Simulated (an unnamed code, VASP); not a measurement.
# Sn35GeO72 (amorphous SnO2): VASP beside the unnamed code, part 2 of 2

Aim: how closely do two programs agree when they are given the same cell, functional and k mesh? Of the first pair: The structure shown is the start of the unnamed-code relaxation below; VASP solves that cell, so the two are compared at the walk's first step.

VASP 6.6.1 and the unnamed code.

So far. Step 3 (VASP: single point, PBE, start cell, pair 1): The run ends at a pressure of 1.37 GPa, with forces up to 2.4 eV/Å.

### Step 4. Side by side

Known differences besides the potentials themselves: the cutoff is 420 eV in the unnamed code and 520 eV in VASP (PREC = Accurate, projectors in real space). Total energies have different zeros and are not compared.

Forces on 10 of the 108 atoms, those with the largest forces and the largest differences (eV/Å; atoms numbered as in POSCAR):

| atom | unnamed code x, y, z | VASP x, y, z |
| --- | --- | --- |
| Ge36 | -0.009, -0.375, 0.765 | 0.002, -0.369, 0.755 |
| O37 | 0.412, -1.034, 0.102 | 0.396, -1.076, 0.128 |
| O47 | 0.000, 0.001, 0.002 | -0.038, -0.032, -0.043 |
| O62 | -0.002, 0.006, -0.014 | 0.037, 0.020, -0.077 |
| O67 | 1.057, 0.224, 2.041 | 1.080, 0.246, 2.052 |
| O79 | 0.015, 1.284, 0.118 | 0.001, 1.304, 0.115 |
| O85 | -0.239, -0.202, 0.244 | -0.239, -0.229, 0.260 |
| O98 | -1.962, 0.008, -1.298 | -1.982, -0.022, -1.316 |
| O99 | -0.028, 0.016, 0.011 | -0.108, -0.006, -0.019 |
| O103 | 1.082, 0.062, -2.080 | 1.090, 0.064, -2.099 |

The forces differ by 20 meV/Å r.m.s., which is 8.0 % of the r.m.s. force of 0.256 eV/Å (both taken over all components). Moments aren't recorded for both runs of this pair, so they may hold unlike magnetic states.

### Step 5. The unnamed code: relaxation, PBE

This run makes the geometry at which the two programs are then compared.

The structure compared here is the end of the unnamed-code relaxation.

This is the run of step 2 again, met here at its other cell.

### Step 6. VASP: single point, PBE, relaxed atoms in a fixed cell, pair 2

The same cell, functional, mesh and smearing now go to VASP, with its own data sets.

File INCAR:

```
SYSTEM = Sn35GeO72
PREC = Accurate
ENCUT = 520
EDIFF = 1E-06
NELM = 200
ISMEAR = -1
SIGMA = 0.025
LREAL = Auto
ALGO = Normal
GGA = PE
NBANDS = 544
ISPIN = 2
MAGMOM = 0 0 0 0 0 0 0 0 0 0 0 0 -0 0 0 0 0 0 -0 -0 -0 -0 0 -0 -0 -0 0 -0 0 -0 0 -0 0 0 0 -0 -0 -0 0 -0 0 0 -0 -0 -0 -0 -0 -0 -0 -0 0 -0 0 0 0 0 0 0 -0 0 0 -0 -0 0 -0 0 -0 0 0 0 -0 -0 0 0 -0 -0 0 0 -0 -0 -0 -0 0 0 -0 0 0 -0 0 0 0 0 0 -0 0 0 0 0 0 -0 0 0 -0 0 0 -0 0 0
LORBIT = 11
LWAVE = .FALSE.
LCHARG = .FALSE.
ISIF = 2
LASPH = .TRUE.
GGA_COMPAT = .FALSE.
NCORE = 2
```

File POSCAR:

```
Sn35GeO72
1.0
   11.3429000000      0.0000000000      0.0000000000
    0.0000000000     11.3429000000      0.0000000000
    0.0000000000      0.0000000000     11.3429000000
Sn Ge O
35 1 72
Direct
    0.8439500000      0.4812500000      0.2304200000
    0.9697400000      0.1697700000      0.5090600000
[... 3 atom lines left out ...]
    0.6373200000      0.7942100000      0.2514800000
[... 6 atom lines left out ...]
    0.9225200000      0.8840400000      0.1383000000
[... 2 atom lines left out ...]
    0.3408300000      0.3797100000      0.1955000000
    0.3878400000      0.9202500000      0.0629900000
    0.8022100000      0.1106400000      0.9759500000
    0.1379900000      0.0827000000      0.2605300000
    0.3916600000      0.1905600000      0.9459700000
[... 1 atom line left out ...]
    0.3478200000      0.0675100000      0.5010000000
[... 5 atom lines left out ...]
    0.2082600000      0.8060900000      0.2645700000
[... 1 atom line left out ...]
    0.4517600000      0.3951400000      0.5155100000
[... 1 atom line left out ...]
    0.6547800000      0.1198500000      0.4812300000
    0.8147800000      0.1986800000      0.2497700000
[... 1 atom line left out ...]
    0.6097500000      0.3645800000      0.1011200000
    0.5133600000      0.0988800000      0.2282700000
    0.4893100000      0.2741500000      0.1990900000
    0.9757700000      0.1362300000      0.3304000000
    0.4529500000      0.4997100000      0.1218200000
[... 1 atom line left out ...]
    0.5191700000      0.3274900000      0.9419200000
[... 1 atom line left out ...]
    0.3229200000      0.8849000000      0.5327100000
[... 4 atom lines left out ...]
    0.2812400000      0.0358500000      0.9578900000
[... 4 atom lines left out ...]
    0.3291300000      0.4094600000      0.3715000000
[... 5 atom lines left out ...]
    0.8046900000      0.8337800000      0.2554000000
    0.3098800000      0.7631400000      0.1180100000
[... 1 atom line left out ...]
    0.4486400000      0.8025500000      0.9358800000
[... 4 atom lines left out ...]
    0.4737200000      0.0844400000      0.0717100000
[... 3 atom lines left out ...]
    0.1784900000      0.2619400000      0.2618500000
    0.2797700000      0.2915100000      0.0510900000
    0.8498900000      0.0519100000      0.1394800000
    0.3548900000      0.2469900000      0.5597700000
[... 2 atom lines left out ...]
    0.7556300000      0.9725600000      0.4815800000
[... 1 atom line left out ...]
    0.5196900000      0.9244000000      0.2067300000
[... 1 atom line left out ...]
    0.8073800000      0.2192900000      0.4434700000
    0.5161900000      0.0424700000      0.5621600000
[... 2 atom lines left out ...]
    0.7053200000      0.2134700000      0.0861600000
[... 3 atom lines left out ...]
    0.2747100000      0.9679700000      0.2036800000
[... 1 atom line left out ...]
    0.6890400000      0.0215000000      0.8885200000
[... 3 atom lines left out ...]
    0.7345100000      0.4806100000      0.0596100000
    0.5974900000      0.2962100000      0.4800100000
    0.7173100000      0.3587300000      0.2617200000
    0.6563400000      0.1041900000      0.2981200000
    0.5991500000      0.7067500000      0.1016700000
    0.1846700000      0.0495200000      0.4264500000
[... 2 atom lines left out ...]
    0.4138500000      0.1172800000      0.3435900000
[... 1 atom line left out ...]
    0.5890500000      0.7704100000      0.4211700000
    0.4475900000      0.1035100000      0.8064500000
[... 1 atom line left out ...]
    0.8757300000      0.8039400000      0.7173600000
```

File KPOINTS:

```
Automatic mesh
0
Gamma
1 1 1
0 0 0
```

The projector-augmented-wave data sets are Sn_d, Ge_d and O (PBE family, release 64).

Started as:

```console
> mpirun -np 8 vasp_gam
```

Numbers of over 12 decimals in the logs are rounded to 6 here.

Log:

```text
[... set-up lines as in an earlier step ...]
 entering main loop
       N       E                     dE             d eps       ncg     rms          rms(c)
DAV:   1     0.272017978447E+05    0.27202E+05   -0.36167E+05  2192   0.312E+03
DAV:   2     0.627676449531E+04   -0.20925E+05   -0.20164E+05  2176   0.966E+02
DAV:   3     0.241076467550E+03   -0.60357E+04   -0.56356E+04  2280   0.385E+02
DAV:   4    -0.706860070590E+03   -0.94794E+03   -0.92172E+03  2512   0.160E+02
[...]
DAV:  17    -0.646337928487E+03   -0.76579E-05   -0.29004E-05  2768   0.196E-02    0.677E-03
DAV:  18    -0.646337929495E+03   -0.10079E-05   -0.19099E-05  2488   0.108E-02    0.438E-03
DAV:  19    -0.646337928936E+03    0.55904E-06   -0.68312E-07  1328   0.580E-03
   1 F= -.64633793E+03 E0= -.64633766E+03  d E =-.528245E-03  mag=     0.0000
```

From OUTCAR (step 6):

```text
  Total        4.9491578     18.5195857     19.4829096     19.6858531      2.6300201     -9.2107757
  in kB        5.4333737     20.3315056     21.3890791     21.6118783      2.8873361    -10.1119399
  external PRESSURE =      15.7179861 kB  Pullay stress =       0.0000000 kB

  FREE ENERGIE OF THE ION-ELECTRON SYSTEM (eV)
  ---------------------------------------------------
  free  energy   TOTEN  =      -646.3379289362 eV

  energy  without entropy=     -646.3374006907  energy(sigma->0) =     -646.33766481

 magnetization (x)
# of ion       s       p       d       tot
------------------------------------------
    1        0.000   0.000   0.000   0.000
    2        0.000  -0.000   0.000   0.000
    3        0.000   0.000  -0.000  -0.000
    4        0.000   0.000  -0.000   0.000
    5       -0.000   0.000   0.000   0.000
    6        0.000   0.000  -0.000  -0.000
    7       -0.000  -0.000   0.000  -0.000
    8        0.000   0.000  -0.000  -0.000
    9       -0.000   0.000  -0.000  -0.000
   10        0.000   0.000   0.000   0.000
   11       -0.000  -0.000   0.000  -0.000
   12       -0.000  -0.000   0.000  -0.000
   13       -0.000  -0.000   0.000  -0.000
[...]
--------------------------------------------------
tot         -0.000   0.000   0.000  -0.000

[... 1 part as in an earlier step ...]

[... 2 further parts left out ...]
[key lines of the parts left out:]
E-fermi :   5.0185
```

The run ends at a pressure of 1.57 GPa, with forces up to 0.092 eV/Å.

### Step 7. Comparison

Forces on 8 of the 108 atoms, those with the largest forces and the largest differences (eV/Å; atoms numbered as in POSCAR):

| atom | unnamed code x, y, z | VASP x, y, z |
| --- | --- | --- |
| Sn8 | -0.002, -0.022, 0.016 | 0.034, -0.020, 0.048 |
| Sn13 | 0.031, -0.030, 0.018 | 0.051, -0.038, 0.028 |
| O47 | 0.001, 0.011, 0.004 | -0.036, -0.022, -0.039 |
| O62 | 0.002, -0.005, 0.005 | 0.035, 0.006, -0.057 |
| O86 | -0.013, 0.007, 0.021 | -0.050, 0.013, 0.041 |
| O88 | 0.004, -0.010, 0.002 | 0.039, -0.026, 0.043 |
| O91 | 0.003, -0.024, 0.004 | -0.008, -0.064, 0.007 |
| O99 | -0.008, -0.007, -0.005 | -0.084, -0.020, -0.032 |

The forces differ by 21 meV/Å r.m.s., which is 90.5 % of the r.m.s. force of 0.023 eV/Å (both taken over all components).

### Step 8. Summary of results

```yaml
r_m_s_force_difference_single_point_pbe_start_cell_pair_1: 8.0 % of the r.m.s. force
r_m_s_force_difference_single_point_pbe_relaxed_atoms_in_a_fixed_cell_pair_2: 21 meV/Å
```

The r.m.s. force difference is 8.0 % of the r.m.s. force (single point, PBE, start cell, pair 1), beyond the 3 % picked in this series as the mark of a large difference. What causes the difference of the single point, PBE, start cell, pair 1 pair stays open here. What causes the difference of the single point, PBE, relaxed atoms in a fixed cell, pair 2 pair stays open here. How closely two codes agree says nothing of how well the functional describes the real material.

[Lines on the potential files, build, host, timing and source positions are cut from VASP's logs without a mark.]

[Logs are printed without paths, hosts, clocks, repeated set-up lines and the standing remarks that a program may print on its own settings, such as how far it seeks lower states.]

[Hosts, paths, dates, database ids (printed as entryN), source tags and the programs' standing remarks are cut or masked in the printed files.]

[VASP runs that did not converge can be left out without a line of their own.]
